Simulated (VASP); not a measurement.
Calculation: PBE GGA, VASP's PBE PAW potentials (set 64) (plane waves; VASP).

A VASP calculation is set up with these files.

### KPOINTS
```
kpoints
0
gamma
14 14 2
```

POSCAR:
```
Cu, (111) planes slid
1.0
  2.5526550000   0.0000000000   0.0000000000
 -1.2763280000   2.2106640000   0.0000000000
 -0.6381640000  -0.3684440000  18.7581100000
Cu
9
direct
  0.0000330000   0.0000170000   0.0001000000
  0.7037370000   0.3518690000   0.1112110000
  0.4074410000   0.7037200000   0.2223220000
  0.1111440000   0.0555720000   0.3334330000
  0.8148480000   0.4074240000   0.4445440000
  0.5185520000   0.7592760000   0.5556560000
  0.2222560000   0.1111280000   0.6667670000
  0.9259590000   0.4629800000   0.7778780000
  0.6296630000   0.8148310000   0.8889890000
```

INCAR:
```
SYSTEM = Cu, (111) planes slid
PREC = Normal
ENCUT = 400
EDIFF = 1E-6
NELM = 100
ALGO = Normal
LREAL = Auto
LASPH = .TRUE.
ISMEAR = 1
SIGMA = 0.1
GGA = PE
LMAXMIX = 4
LWAVE = .FALSE.
LCHARG = .FALSE.
NELMIN = 4
SYMPREC = 1E-4
LVHAR = .TRUE.
LORBIT = 11
```

POTCAR, in this order: Cu (PBE.64 set). Program: vasp_std. Read from the step before: WAVECAR.

Question: What will the output report for the number of irreducible k-points (NKPTS), largest plane-wave count, number of space-group operations, FFT grid (NGX, NGY, NGZ)?

Answer: 
```yaml
number of irreducible k-points (NKPTS): 114
largest_plane_wave_count: 1960
number_of_space_group_operations: 4
FFT grid (NGX, NGY, NGZ): 12 × 12 × 96
```

The cell is a supercell, built from Cu (fcc).
